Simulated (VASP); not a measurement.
Calculation: r2SCAN+rVV10, VASP's PBE PAW potentials (set 64) (plane waves; VASP).

VASP ran on this input.

INCAR:
```
! general
SYSTEM   = BaZrO3
PREC     = Accurate
ENCUT    = 520
LREAL    = .FALSE.   ! projection in real space or not
LASPH    = .TRUE.   ! aspherical one-centre terms

! electronic loop
EDIFF    = 1E-7   ! SCF stop (eV)
NELM     = 100
ALGO     = Normal
LMAXMIX  = 4
LMIXTAU  = .TRUE.

! smearing
ISMEAR   = 0
SIGMA    = 0.05   ! width (eV)

! functional
METAGGA  = R2SCAN
LUSE_VDW = .TRUE.
BPARAM   = 11.95
CPARAM   = 0.0093

! ions
ISIF     = 2   ! forces and stress, cell fixed

! output
LWAVE    = .FALSE.
LCHARG   = .FALSE.
```

### KPOINTS
```
K-points
0
Gamma
  5 5 5
0 0 0
```

**POSCAR**
```
BaZrO3
1.0
  4.1615994422   0.0000000000   0.0000000000
  0.0000000000   4.1615994422   0.0000000000
  0.0000000000   0.0000000000   4.1615994422
Ba Zr O
1 1 3
Cart
  0.0000000000   0.0000000000   0.0000000000
  2.0807997211   2.0807997211   2.0807997211
  2.0807997211   0.0000000000   2.0807997211
  0.0000000000   2.0807997211   2.0807997211
  2.0807997211   2.0807997211   0.0000000000
```

POTCAR, in this order: Ba_sv Zr_sv O (PBE.64 set). Program: vasp_std.

What VASP printed:

**OUTCAR**
```
 ion  position               nearest neighbor table
   1  0.000  0.000  0.000-   3 2.94   4 2.94   5 2.94   3 2.94   4 2.94   4 2.94   5 2.94   4 2.94
                             3 2.94   5 2.94   3 2.94   5 2.94   2 3.60   2 3.60   2 3.60   2 3.60
   2  0.500  0.500  0.500-   3 2.08   4 2.08   5 2.08   5 2.08   3 2.08   4 2.08   1 3.60   1 3.60
                             1 3.60   1 3.60   1 3.60   1 3.60   1 3.60   1 3.60
   3  0.500  0.000  0.500-   2 2.08   2 2.08   1 2.94   1 2.94   1 2.94   1 2.94
   4  0.000  0.500  0.500-   2 2.08   2 2.08   1 2.94   1 2.94   1 2.94   1 2.94
   5  0.500  0.500  0.000-   2 2.08   2 2.08   1 2.94   1 2.94   1 2.94   1 2.94
  LATTYP: Found a simple cubic cell.
 ALAT       =     4.1615994422
 Subroutine PRICEL returns:
 Original cell was already a primitive cell.
 Subroutine GETGRP returns: Found 48 space group operations
The static configuration has the point symmetry O_h .
The dynamic configuration has the point symmetry O_h .
 Subroutine INISYM returns: Found 48 space group operations
 Subroutine IBZKPT returns following result:
 Found     10 irreducible k-points:

 Following reciprocal coordinates:
            Coordinates               Weight
  0.000000  0.000000  0.000000      1.000000
  0.200000  0.000000  0.000000      6.000000
  0.400000  0.000000  0.000000      6.000000
  0.200000  0.200000  0.000000     12.000000
  0.400000  0.200000  0.000000     24.000000
  0.400000  0.400000  0.000000     12.000000
  0.200000  0.200000  0.200000      8.000000
  0.400000  0.200000  0.200000     24.000000
  0.400000  0.400000  0.200000     24.000000
  0.400000  0.400000  0.400000      8.000000
   k-points           NKPTS =     10   k-points in BZ     NKDIM =     10   number of bands    NBANDS=     24
   number of dos      NEDOS =    301   number of ions     NIONS =      5
   total plane-waves  NPLWV =  32768
   dimension x,y,z NGX =    32 NGY =   32 NGZ =   32
   dimension x,y,z NGXF=    64 NGYF=   64 NGZF=   64
   ions per type =               1   1   3
   PREC   = accura    normal or accurate (medium, high low for compatibility)
   ISTART =      0    job   : 0-new  1-cont  2-samecut
   ICHARG =      2    charge: 1-file 2-atom 10-const
...
```

**OSZICAR**
```
       N       E                     dE             d eps       ncg     rms          rms(c)
DAV:   1     0.293476304081E+03    0.29348E+03   -0.23094E+04   480   0.169E+03
DAV:   2    -0.839187842289E+02   -0.37740E+03   -0.36961E+03   632   0.409E+02
DAV:   3    -0.105705531275E+03   -0.21787E+02   -0.21764E+02   824   0.941E+01
DAV:   4    -0.106151074944E+03   -0.44554E+00   -0.44541E+00   648   0.114E+01
DAV:   5    -0.106164884411E+03   -0.13809E-01   -0.13809E-01   704   0.137E+00    0.329E+01
DAV:   6    -0.855770347893E+02    0.20588E+02   -0.28759E+01   664   0.403E+01    0.128E+01
DAV:   7    -0.832462399365E+02    0.23308E+01   -0.25361E+00   640   0.135E+01    0.485E+00
DAV:   8    -0.876967468493E+02   -0.44505E+01   -0.15311E+00   544   0.114E+01    0.211E+00
DAV:   9    -0.837732300045E+02    0.39235E+01   -0.10498E+00   496   0.844E+00    0.583E-01
DAV:  10    -0.839203593967E+02   -0.14713E+00   -0.12178E-01   632   0.275E+00    0.599E-01
DAV:  11    -0.839195306826E+02    0.82871E-03   -0.36442E-03   680   0.369E-01    0.613E-01
DAV:  12    -0.839831314752E+02   -0.63601E-01   -0.15839E-02   544   0.979E-01    0.317E-01
DAV:  13    -0.841504813487E+02   -0.16735E+00   -0.87461E-02   480   0.296E+00    0.288E-01
DAV:  14    -0.841506757917E+02   -0.19444E-03   -0.19000E-03   760   0.281E-01    0.248E-01
DAV:  15    -0.841519878104E+02   -0.13120E-02   -0.87597E-04   544   0.316E-01    0.275E-01
DAV:  16    -0.841520314796E+02   -0.43669E-04   -0.51989E-05   784   0.483E-02    0.270E-01
DAV:  17    -0.841580851734E+02   -0.60537E-02   -0.82102E-03   568   0.750E-01    0.369E-01
DAV:  18    -0.841574792948E+02    0.60588E-03   -0.12628E-03   552   0.267E-01    0.263E-01
DAV:  19    -0.841573016036E+02    0.17769E-03   -0.12775E-04   600   0.978E-02    0.206E-01
DAV:  20    -0.841571753401E+02    0.12626E-03   -0.60752E-04   600   0.178E-01    0.130E-01
DAV:  21    -0.841572982708E+02   -0.12293E-03   -0.76930E-05   560   0.909E-02    0.101E-01
DAV:  22    -0.841572843990E+02    0.13872E-04   -0.12033E-05   656   0.352E-02    0.847E-02
DAV:  23    -0.841572895386E+02   -0.51396E-05   -0.27338E-05   584   0.514E-02    0.593E-02
DAV:  24    -0.841572893324E+02    0.20616E-06   -0.19918E-06   672   0.149E-02    0.558E-02
DAV:  25    -0.841572858958E+02    0.34366E-05   -0.41258E-06   608   0.174E-02    0.389E-02
DAV:  26    -0.841572833742E+02    0.25217E-05   -0.19206E-06   784   0.127E-02    0.268E-02
DAV:  27    -0.841572829219E+02    0.45223E-06   -0.19393E-06   624   0.141E-02    0.188E-02
DAV:  28    -0.841572825459E+02    0.37603E-06   -0.12619E-06   728   0.970E-03    0.980E-03
DAV:  29    -0.841572824134E+02    0.13250E-06   -0.28711E-07   456   0.445E-03    0.693E-03
DAV:  30    -0.841572824216E+02   -0.82046E-08   -0.22605E-07   504   0.430E-03
   1 F= -.84157282E+02 E0= -.84157282E+02  d E =-.260092E-15
```

File OUTCAR:
```
------------------------ aborting loop because EDIFF is reached ----------------------------------------
  FORCE on cell =-STRESS in cart. coord.  units (eV):
  Direction    XX          YY          ZZ          XY          YZ          ZX
  --------------------------------------------------------------------------------------
  Total        2.4495938      2.4495938      2.4495938     -0.0000000      0.0000000     -0.0000000
  in kB       54.4532537     54.4532537     54.4532537     -0.0000000      0.0000000     -0.0000000
  external PRESSURE =      54.4532537 kB  Pullay stress =       0.0000000 kB
  volume of cell :       72.07
      direct lattice vectors                 reciprocal lattice vectors
     4.161599442  0.000000000  0.000000000     0.240292228  0.000000000  0.000000000
     0.000000000  4.161599442  0.000000000     0.000000000  0.240292228  0.000000000
     0.000000000  0.000000000  4.161599442     0.000000000  0.000000000  0.240292228
 POSITION                                       TOTAL-FORCE (eV/Angst)
 -----------------------------------------------------------------------------------
      0.00000      0.00000      0.00000         0.000000      0.000000      0.000000
      2.08080      2.08080      2.08080         0.000000      0.000000      0.000000
      2.08080      0.00000      2.08080         0.000000      0.000000      0.000000
      0.00000      2.08080      2.08080         0.000000      0.000000      0.000000
      2.08080      2.08080      0.00000         0.000000      0.000000      0.000000
 -----------------------------------------------------------------------------------
    total drift:                                0.000000     -0.000000     -0.000000
  FREE ENERGIE OF THE ION-ELECTRON SYSTEM (eV)
  ---------------------------------------------------
  free  energy   TOTEN  =       -84.1572824216 eV

  energy  without entropy=      -84.1572824216  energy(sigma->0) =      -84.15728242
```
(Selected blocks of OUTCAR.)

OUTCAR:
```
 val. band max:        3.5113617783   @ k =   0.4000   0.4000   0.4000

 cond. band min:       7.3615876220   @ k =   0.0000   0.0000   0.0000


 Fermi energy:         3.7832465338

 k-point     1 :       0.0000    0.0000    0.0000
  band No.  band energies     occupation
      1     -44.7221      2.00000
      2     -22.2782      2.00000
      3     -22.2009      2.00000
      4     -22.2009      2.00000
      5     -22.2009      2.00000
      6     -13.7545      2.00000
      7     -13.5248      2.00000
      8     -13.5248      2.00000
      9      -7.0033      2.00000
     10      -7.0033      2.00000
     11      -7.0033      2.00000
     12       2.1772      2.00000
     13       2.1772      2.00000
     14       2.1772      2.00000
     15       2.5728      2.00000
     16       2.5728      2.00000
     17       2.5728      2.00000
     18       3.4045      2.00000
     19       3.4045      2.00000
     20       3.4045      2.00000
     21       7.3616      0.00000
     22       7.3616      0.00000
     23       7.3616      0.00000
     24       8.7701      0.00000

 k-point     2 :       0.2000    0.0000    0.0000
  band No.  band energies     occupation
      1     -44.7206      2.00000
      2     -22.4445      2.00000
      3     -22.1982      2.00000
      4     -22.1982      2.00000
      5     -22.1227      2.00000
      6     -13.7889      2.00000
      7     -13.5167      2.00000
      8     -13.1970      2.00000
      9      -6.9765      2.00000
     10      -6.9765      2.00000
     11      -6.9320      2.00000
     12       1.4953      2.00000
     13       2.0321      2.00000
     14       2.0321      2.00000
     15       2.2555      2.00000
     16       2.2555      2.00000
     17       2.3011      2.00000
     18       2.5590      2.00000
     19       3.2934      2.00000
     20       3.2934      2.00000
     21       7.5037      0.00000
     22       8.2194      0.00000
     23       8.2194      0.00000
     24       9.3950      0.00000
...
```

Unless said otherwise, spin-orbit coupling is left out, though it shifts the bands of the heavy elements here.

The compound is BaZrO3 in the cubic perovskite structure. This cell is one point of a volume scan, at 0.97 of the reference volume.
